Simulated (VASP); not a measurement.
A convergence study with VASP on CoSi₂ (fluorite): one setting is varied, all else stays as given below, so the limit is that of these other settings. The cell's lengths are 1 % over those of the tabulated start and one atom is moved, so it is off equilibrium.

```yaml
crystal:
  lattice:
    - [0.00000, 2.70680, 2.70680]
    - [2.70680, 0.00000, 2.70680]
    - [2.70680, 2.70680, 0.00000]
  atoms:
    - { symbol: Co, position: [0.00000, 0.00000, 0.00000] }
    - { symbol: Si, position: [0.25000, 0.25000, 0.25000] }
    - { symbol: Si, position: [0.73881, 0.76119, 0.76119] }
```

Calculation: PBE GGA, VASP's PBE PAW potentials (set 64) (plane waves; VASP). The tightest run used: 1000 eV cut-off, 11×11×11 Γ-centred mesh, first-order Methfessel-Paxton smearing of 0.10 eV, potentials Co Si.

**Question.** The settings run are ENCUT = 150; ENCUT = 200; ENCUT = 250; ENCUT = 300; ENCUT = 350; ENCUT = 400; ENCUT = 450; ENCUT = 500; ENCUT = 550; ENCUT = 600; ENCUT = 650; ENCUT = 700; ENCUT = 750; ENCUT = 800; ENCUT = 850; ENCUT = 1000. From which on does the stress (every component) stay within 0.5 GPa of the tightest run?

**Answer.** From ENCUT = 300 on: it is off by 0.21 there and by no more than 0.5 in any finer run, while ENCUT = 250 is off by 3.34.
```
setting       E (eV/atom)  pressure (GPa)  largest force (eV/Å)  plane waves  difference judged (GPa)
------------  -----------  --------------  --------------------  -----------  -----------------------
ENCUT = 150       -4.9025         -176.94                 0.526          171                   171.96
ENCUT = 200       -6.2724          -34.13                 0.448          268                    29.15
ENCUT = 250       -6.4004           -8.33                 0.456          365                     3.34
ENCUT = 300       -6.4182           -5.20                 0.463          487                     0.21
ENCUT = 350       -6.4207           -5.19                 0.464          609                     0.20
ENCUT = 400       -6.4207           -5.16                 0.465          736                     0.17
ENCUT = 450       -6.4206           -5.04                 0.465          881                     0.05
ENCUT = 500       -6.4206           -5.00                 0.465         1026                     0.01
ENCUT = 550       -6.4206           -5.01                 0.464         1211                     0.02
ENCUT = 600       -6.4205           -5.02                 0.464         1363                     0.03
ENCUT = 650       -6.4205           -5.01                 0.464         1505                     0.02
ENCUT = 700       -6.4206           -5.00                 0.464         1687                     0.01
ENCUT = 750       -6.4206           -4.99                 0.464         1868                     0.00
ENCUT = 800       -6.4205           -4.99                 0.464         2085                     0.00
ENCUT = 850       -6.4205           -4.99                 0.464         2249                     0.00
ENCUT = 1000      -6.4205           -4.99                 0.464         2863                     0.00
```

Left out are rungs that failed or repeat a setting and relaxations that didn't move; long series are thinned to 24 rows.

The compound is CoSi2 in the fluorite structure. The cell was not relaxed at this level, it is distorted from the ideal structure. The run is not spin-polarised, so no magnetic state was tried. The electron count is odd and the run is not spin-polarised, which forces a metal.
